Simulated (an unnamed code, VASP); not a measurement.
**ZnSe: VASP beside the unnamed code**

One calculation is typed for both programs; each brings its own data sets. How far apart do they land? The cell is taken from a series of runs on this material, whose earlier steps may have relaxed, scaled, displaced or heated it; both programs get it as it stands.

Calculated with the unnamed code; plane waves, with VASP 6.6.1 beside it; HSE06, spin-orbit coupling.

## 1. The starting structure

The structure is cubic, space group F-43m (No. 216). The conventional cell has a = 5.668 Å, b = 5.668 Å, c = 5.668 Å, α = 90.00°, β = 90.00°, γ = 90.00°. Zn has 4 Se at 2.45 Å nearest. Nearest to Se lie 4 Zn at 2.45 Å. Farther neighbours and most contacts between anions are not listed.

## 2. The unnamed code: single point, HSE06, spin-orbit coupling

The unnamed code runs on its fully relativistic PAW (standard-fr) files.

A single point takes one fixed geometry, so differences don't come from the geometry; what else differs is listed under the comparison.

Contents of input.yaml:

```yaml
crystal:
  lattice:
    - [0.0, 2.834, 2.834]
    - [2.834, 0.0, 2.834]
    - [2.834, 2.834, 0.0]
  atoms:
    - { symbol: Zn, position: [0.0, 0.0, 0.0] }
    - { symbol: Se, position: [0.25, 0.25, 0.25] }
hamiltonian:
  xc: hse06
  pseudopotentials: { kind: paw_fr }
kpoints:
  mp_grid: { grid: [8, 8, 8] }
scf:
  occupations: { method: fixed }
  convergence: { dr2_threshold: 1.0e-11 }
magnetization:
  noncollinear: true
  spin_orbit: true
output:
  eigenstates:
    kpoints:
      - [0.0, -0.013531353, -0.013531353]
      - [0.0, -0.009020902, -0.009020902]
      - [0.0, -0.004510451, -0.004510451]
      - [0.0, 0.0, 0.0]
      - [0.0, 0.004510451, 0.004510451]
      - [0.0, 0.009020902, 0.009020902]
      - [0.0, 0.013531353, 0.013531353]
```

Command:

```console
$ dft run input.yaml --threads 4 --pin off --max-ram 16384MiB --backend cpu --events-out ev --progress --plain --runs-dir out
```

Numbers of over 12 decimals in the logs are rounded to 6 here.

Log:

```text
Engine: dft, aarch64-unknown-linux-gnu
Pseudopotentials: kind: paw_fr
Pseudopotential: Zn, paw_fr, valence charge 12, recommended cutoff 420 eV (normal), Zn.paw#standard-fr
Pseudopotential: Se, paw_fr, valence charge 16, recommended cutoff 420 eV (normal), Se.paw#standard-fr
Functional definition: HSE06
  parameter a = 0.25
  parameter omega = 0.11/bohr
  exchange = pbe_x - a*pbe_x_sr(omega) + a*exact_x_sr(omega)
  correlation = pbe_c
davidson cushion auto → on  (no smearing: the cushion is to keep the highest requested band from converging to the state above it; pin scf.eigensolver.cushion to override)
non-collinear run that drives no moment, with spin-orbit: no starting moment large enough to seed its density (crystal.atoms[].spin), no starting occupations that ask for one, no magnetisation constraint and no magnetic field, so the semilocal B_xc is pinned to zero
Crystal: 2 atoms, lattice volume = 45.523 Å³
Basis set: ecut = 420 eV, 893 PW (Γ)
Bands: 36, of which v1, the nominal top of the filled ones, is band 28 counted from 1 (27 counted from 0)
Symmetry: 24 space group operations + 24 with time reversal
Magnetic group: BNS 216.75 (UNI 1577), of the structure as read, at distance tolerance 3.6e-5 Å
k-points: 29 of 512 (time reversal used)
Projection manifold: j_resolved (fully-relativistic pseudo-atomic orbitals)
Non-local potential: Zn, projectors of the file, l = 0: 2, l = 1: 4, l = 2: 6, l = 3: 2
Non-local potential: Se, projectors of the file, l = 0: 2, l = 1: 4, l = 2: 6, l = 3: 2
PAW form: soft (Blöchl's): semilocal exchange-correlation on the pseudo side does not see the compensation charge
PAW frozen core: Zn, regenerated for the run's functional, and the local potential with it (the file was generated under x = pbe(κ = 0.804, μ = 0.219515), c = pbe(β = 0.066725))
PAW frozen core: Se, regenerated for the run's functional, and the local potential with it (the file was generated under x = pbe(κ = 0.804, μ = 0.219515), c = pbe(β = 0.066725))
PAW one-centre angular grid: Zn, 590 points (default); XC on 197 of its mesh's 2673 points in the sphere
PAW one-centre angular grid: Se, 590 points (default); XC on 193 of its mesh's 2701 points in the sphere
Initial density: superposition of atomic densities (chi_scale 0.1, normalization cell, long waves kept (reshape's long-wave potential 0.00 eV rms))
Initial wavefunctions: pseudopotential atomic-orbital guess
Functional: x = pbe(κ = 0.804, μ = 0.219515), c = pbe(β = 0.066725), warm-up for x = pbe(κ = 0.804, μ = 0.219515) + 0.25 (exact − pbe) at short range (hse, ω = 0.207870 Å⁻¹), c = pbe(β = 0.066725); HSE06 as pw.x's `hse` composes it (authors' and Libxc's form: `xc: wpbeh`)
SCF iter   1: F=—  HF=-8790.076493 eV  |F-HF|=—  |Δ(HF+E_count)|=         —  Δρ=5.77e-2  dr2=9.53e-1  dr2_m=0.00e0 (ungated)  ethr=1.00e-1  |M|=0.00e0 ∫|m|=0.00e0 μB  |m|>n=0.0e0 m-floor=0.0e0 τ_xc=0.0e0  β_m=0.30  ⟨swp⟩=6.1  Hψ=3898  notcnv=0
preconditioner: auto → none  [insulator: Δε(μ)=1.070 eV  Ē_g=12.895 eV  n_scr=14 (ndim 8)  ℏωp=23.3 eV  f_vac=0.061]
SCF iter   2: F=—  HF=-8789.808237 eV  |F-HF|=—  |Δ(HF+E_count)|=   2.68e-1  Δρ=2.27e-2  dr2=1.33e-1  dr2_m=0.00e0 (ungated)  ethr=3.40e-3  |M|=0.00e0 ∫|m|=0.00e0 μB  |m|>n=0.0e0 m-floor=0.0e0 τ_xc=0.0e0  β_m=0.35  ⟨swp⟩=3.4  Hψ=2911  notcnv=0
SCF iter   3: F=—  HF=-8789.768258 eV  |F-HF|=—  |Δ(HF+E_count)|=   4.00e-2  Δρ=1.27e-2  dr2=3.95e-2  dr2_m=0.00e0 (ungated)  ethr=4.75e-4  |M|=0.00e0 ∫|m|=0.00e0 μB  |m|>n=0.0e0 m-floor=0.0e0 τ_xc=0.0e0  β_m=0.49  ⟨swp⟩=2.4  Hψ=2347  notcnv=0  defer=2
iter 4 solved again at ethr=5.48e-6 eV; its pass at ethr=1.41e-4 eV (dr2=1.54e-3 eV) is discarded
SCF iter   4: F=—  HF=-8789.758634 eV  |F-HF|=—  |Δ(HF+E_count)|=   9.62e-3  Δρ=2.21e-3  dr2=1.49e-3  dr2_m=0.00e0 (ungated)  ethr=5.48e-6  |M|=0.00e0 ∫|m|=0.00e0 μB  |m|>n=0.0e0 m-floor=0.0e0 τ_xc=0.0e0  β_m=0.59  ⟨swp⟩=3.7  Hψ=5315  notcnv=0
SCF iter   5: F=—  HF=-8789.758978 eV  |F-HF|=—  |Δ(HF+E_count)|=   3.44e-4  Δρ=4.02e-4  dr2=5.22e-5  dr2_m=0.00e0 (ungated)  ethr=5.32e-6  |M|=0.00e0 ∫|m|=0.00e0 μB  |m|>n=0.0e0 m-floor=0.0e0 τ_xc=0.0e0  β_m=0.68  ⟨swp⟩=3.0  Hψ=2844  notcnv=0
SCF iter   6: F=-8789.759043 eV  HF=-8789.759044 eV  |F-HF|=1.79e-6  |Δ(HF+E_count)|=   6.62e-5  Δρ=3.58e-5  dr2=8.13e-7  dr2_m=0.00e0 (ungated)  ethr=1.86e-7  |M|=0.00e0 ∫|m|=0.00e0 μB  |m|>n=0.0e0 m-floor=0.0e0 τ_xc=0.0e0  ⟨swp⟩=3.6  Hψ=3378  notcnv=0
SCF 1 stopped early in 6 iterations: F = -8789.759043 eV  dr2 = 8.13e-7
  greatest PAW one-centre occupation: 0.999 electrons in one spin orbital (limit 2), on the Se atom at site 1 (counted from 0), in its partial waves of l = 2
Projection manifold: j_resolved (fully-relativistic pseudo-atomic orbitals)
Initial density: handed on by an earlier stage of this run
Initial wavefunctions: those handed on with the density
Functional: x = pbe(κ = 0.804, μ = 0.219515) + 0.25 (exact − pbe) at short range (hse, ω = 0.207870 Å⁻¹), c = pbe(β = 0.066725); HSE06 as pw.x's `hse` composes it (authors' and Libxc's form: `xc: wpbeh`)
Exchange kernel: α = 0.2500, screened, ω = 0.2079 Å⁻¹, Wigner–Seitz truncation, v(0) = 1046.9311 eV·Å³, q-mesh 8×8×8, nearest image of the exchange supercell L = 32.06 Å, pair-density grid 15×15×15, without the augmentation charges, whose exchange is taken in its separable form by FFT convolution over the k-point mesh (sized by the pseudopotential files, 24×24×24 at the most), smooth part of the exact exchange by density-matrix convolution
Frozen-core exchange: fock
SCF iter   1: F=—  HF=-8789.856887 eV  |F-HF|=—  |Δ(HF+E_count)|=         —  Δρ=2.02e-2  dr2=9.49e-2  dr2_m=0.00e0 (ungated)  ethr=2.90e-8  |M|=0.00e0 ∫|m|=0.00e0 μB  |m|>n=0.0e0 m-floor=0.0e0 τ_xc=0.0e0  β_m=0.30  ⟨swp⟩=8.2  Hψ=6658  notcnv=0
preconditioner: auto → none  [insulator: Δε(μ)=2.200 eV  Ē_g=14.454 eV  n_scr=14 (ndim 8)  ℏωp=23.3 eV  f_vac=0.119]
SCF iter   2: F=—  HF=-8789.821718 eV  |F-HF|=—  |Δ(HF+E_count)|=   3.52e-2  Δρ=5.85e-3  dr2=9.26e-3  dr2_m=0.00e0 (ungated)  ethr=2.90e-8  |M|=0.00e0 ∫|m|=0.00e0 μB  |m|>n=0.0e0 m-floor=0.0e0 τ_xc=0.0e0  β_m=0.43  ⟨swp⟩=5.5  Hψ=5150  notcnv=0
SCF iter   3: F=—  HF=-8789.832479 eV  |F-HF|=—  |Δ(HF+E_count)|=   1.08e-2  Δρ=3.03e-3  dr2=2.30e-3  dr2_m=0.00e0 (ungated)  ethr=2.90e-8  |M|=0.00e0 ∫|m|=0.00e0 μB  |m|>n=0.0e0 m-floor=0.0e0 τ_xc=0.0e0  β_m=0.43  ⟨swp⟩=5.0  Hψ=4819  notcnv=0
[...]
SCF 2 stopped early in 6 iterations: F = -8789.832704 eV  dr2 = 4.79e-6
hybrid outer 1: dexx = +1.238e-2 eV, tail = 7.98e-5 eV
Projection manifold: j_resolved (fully-relativistic pseudo-atomic orbitals)
Exchange kernel: α = 0.2500, screened, ω = 0.2079 Å⁻¹, Wigner–Seitz truncation, v(0) = 1046.9311 eV·Å³, q-mesh 8×8×8, nearest image of the exchange supercell L = 32.06 Å, pair-density grid 15×15×15, without the augmentation charges, whose exchange is taken in its separable form by FFT convolution over the k-point mesh (sized by the pseudopotential files, 24×24×24 at the most), smooth part of the exact exchange by density-matrix convolution
Frozen-core exchange: fock
SCF iter   1: F=—  HF=-8789.832362 eV  |F-HF|=—  |Δ(HF+E_count)|=         —  Δρ=1.15e-4  dr2=4.33e-6  dr2_m=0.00e0 (ungated)  ethr=1.42e-6  |M|=0.00e0 ∫|m|=0.00e0 μB  |m|>n=0.0e0 m-floor=0.0e0 τ_xc=0.0e0  β_m=0.30  ⟨swp⟩=2.9  Hψ=2388  notcnv=0
preconditioner: auto → none  [insulator: Δε(μ)=2.267 eV  Ē_g=14.185 eV  n_scr=14 (ndim 8)  ℏωp=23.3 eV  f_vac=0.119]
SCF iter   2: F=—  HF=-8789.832362 eV  |F-HF|=—  |Δ(HF+E_count)|=   2.85e-7  Δρ=5.57e-5  dr2=8.68e-7  dr2_m=0.00e0 (ungated)  ethr=1.44e-8  |M|=0.00e0 ∫|m|=0.00e0 μB  |m|>n=0.0e0 m-floor=0.0e0 τ_xc=0.0e0  β_m=0.44  ⟨swp⟩=4.0  Hψ=3987  notcnv=0
SCF iter   3: F=—  HF=-8789.832362 eV  |F-HF|=—  |Δ(HF+E_count)|=   2.52e-7  Δρ=2.63e-5  dr2=2.85e-7  dr2_m=0.00e0 (ungated)  ethr=2.00e-9  |M|=0.00e0 ∫|m|=0.00e0 μB  |m|>n=0.0e0 m-floor=0.0e0 τ_xc=0.0e0  β_m=0.54  ⟨swp⟩=3.0  Hψ=2645  notcnv=0
SCF iter   4: F=—  HF=-8789.832363 eV  |F-HF|=—  |Δ(HF+E_count)|=   1.42e-6  Δρ=2.22e-5  dr2=1.50e-7  dr2_m=0.00e0 (ungated)  ethr=3.25e-10  |M|=0.00e0 ∫|m|=0.00e0 μB  |m|>n=0.0e0 m-floor=0.0e0 τ_xc=0.0e0  β_m=0.54  ⟨swp⟩=4.3  Hψ=3560  notcnv=0  defer=4
iter 5 solved again at ethr=2.81e-12 eV; its pass at ethr=3.25e-10 eV (dr2=7.88e-10 eV) is discarded
SCF iter   5: F=—  HF=-8789.832363 eV  |F-HF|=—  |Δ(HF+E_count)|=   5.84e-8  Δρ=1.57e-6  dr2=4.80e-9  dr2_m=0.00e0 (ungated)  ethr=2.81e-12  |M|=0.00e0 ∫|m|=0.00e0 μB  |m|>n=0.0e0 m-floor=0.0e0 τ_xc=0.0e0  β_m=0.70  ⟨swp⟩=3.1  Hψ=5494  notcnv=0
SCF iter   6: F=—  HF=-8789.832363 eV  |F-HF|=—  |Δ(HF+E_count)|=   2.30e-8  Δρ=3.46e-6  dr2=3.44e-9  dr2_m=0.00e0 (ungated)  ethr=2.80e-12  |M|=0.00e0 ∫|m|=0.00e0 μB  |m|>n=0.0e0 m-floor=0.0e0 τ_xc=0.0e0  β_m=0.70  ⟨swp⟩=4.5  Hψ=3582  notcnv=0  defer=6
SCF iter   7: F=—  HF=-8789.832363 eV  |F-HF|=—  |Δ(HF+E_count)|=   1.52e-9  Δρ=1.57e-7  dr2=6.69e-11  dr2_m=0.00e0 (ungated)  ethr=2.80e-12  |M|=0.00e0 ∫|m|=0.00e0 μB  |m|>n=0.0e0 m-floor=0.0e0 τ_xc=0.0e0  β_m=0.85  ⟨swp⟩=4.0  Hψ=3362  notcnv=0
SCF iter   8: F=—  HF=-8789.832363 eV  |F-HF|=—  |Δ(HF+E_count)|=  4.09e-10  Δρ=2.22e-7  dr2=3.22e-11  dr2_m=0.00e0 (ungated)  ethr=1.15e-12 (applied; sched 1.00e-12)  |M|=0.00e0 ∫|m|=0.00e0 μB  |m|>n=0.0e0 m-floor=0.0e0 τ_xc=0.0e0  β_m=0.85  ⟨swp⟩=4.1  Hψ=2870  notcnv=0
SCF iter   9: F=-8789.832363 eV  HF=-8789.832363 eV  |F-HF|=1.82e-12  |Δ(HF+E_count)|=  1.27e-11  Δρ=1.98e-8  dr2=1.66e-12  dr2_m=0.00e0 (ungated)  ethr=1.00e-12  |M|=0.00e0 ∫|m|=0.00e0 μB  |m|>n=0.0e0 m-floor=0.0e0 τ_xc=0.0e0  ⟨swp⟩=2.0  Hψ=2320  notcnv=0
SCF 3 converged in 9 iterations: F = -8789.832363 eV  dr2 = 1.66e-12
hybrid outer 2: dexx = +1.478e-6 eV, tail = 3.63e-8 eV, Δε = 3.52e-3 eV (about 1.11e-4 eV left of the loop's levels)
NSCF: frozen V_eff on 7 k-points
hybrid SCF converged: 2 outer / 15 inner (+6 warm-up), last move |dexx| = 1.48e-6 eV, tail = 3.63e-8 eV
Magnetization: |M| = 0.0000 μB,  M = (+0.0000, +0.0000, +0.0000) μB
Absolute magnetization: 0.0000 μB (∫|m|)
  site 0: m = (+0.0000, +0.0000, +0.0000) μB, |m| = 0.0000 μB  (R = 1.01 Å)
  site 1: m = (+0.0000, +0.0000, +0.0000) μB, |m| = 0.0000 μB  (R = 1.01 Å)
Free energy (F): -8789.832363 eV
Frozen-core exchange: fock
Harris-Foulkes:  -8789.832363 eV  (|F-HF|=1.82e-12)
Internal energy: -8789.832363 eV  (E = F + TS)
E sigma→0 (E₀):  -8789.832363 eV
Fermi energy:    6.274390 eV
--- Per-component energies (eV) ---
  E_band       = -454.934575
  E_kinetic    = 249.074140
  E_local      = -4401.561227  (includes V_loc(G=0)·N_el)
  E_nonlocal   = 22.645147
  E_hartree    = 2044.436726
  E_xc         = -192.359155
  E_vxc        = -120.101338  (∫ρ·V_xc dr)
  E_exx        = -110.140293  (= α·E_x^exact, valence–valence)
  E_paw        = -3680.748336  (= ΣΔE_a)
  E_vpaw       = -73.583594  (= ΣTr[D̂ρ^β])
  E_aug_tail   = -0.000894  (compensation charges beyond the density's cutoff)
  E_ewald      = -2720.750824
  E_core_change = -0.427648  (= ΣΔE_core)
  E_smearing   = -0.000000  (= −TS)
  E_closure    = -0.000000  (closes the sum)
  Σ components = -8789.832363   (vs F -8789.832363, Δ=0.00e0)
--- Band table (eV; the first three rows and the last of 29) ---
  k-point 0: bands = [... 24 lower, 6.2744, 6.2744, 6.2744, 6.2744, 8.5429, 8.5429, 12.9835, 12.9835, ... 4 higher]
  k-point 1: bands = [... 24 lower, 5.8534, 5.8534, 6.1087, 6.1172, 9.4827, 9.4827, 12.9981, 12.9981, ... 4 higher]
  k-point 2: bands = [... 24 lower, 5.4981, 5.4981, 5.7603, 5.7718, 10.0084, 10.0084, 13.6916, 13.6916, ... 4 higher]
  k-point 28: bands = [... 24 lower, 3.0079, 3.2080, 3.3702, 3.3726, 12.5356, 12.5573, 12.9554, 13.1047, ... 4 higher]
```

Wall time 8.6 min (4 threads of Arm Neoverse V1, shared host); peak memory 5.4 GiB.

(Continued in part 2 of 2.)

[Lines on the potential files, build, host, timing and source positions are cut from VASP's logs without a mark.]

[Logs are printed without paths, hosts, clocks, repeated set-up lines and the standing remarks that a program may print on its own settings, such as how far it seeks lower states.]

[Hosts, paths, dates, database ids (printed as entryN), source tags and the programs' standing remarks are cut or masked in the printed files.]

[VASP runs that did not converge can be left out without a line of their own.]
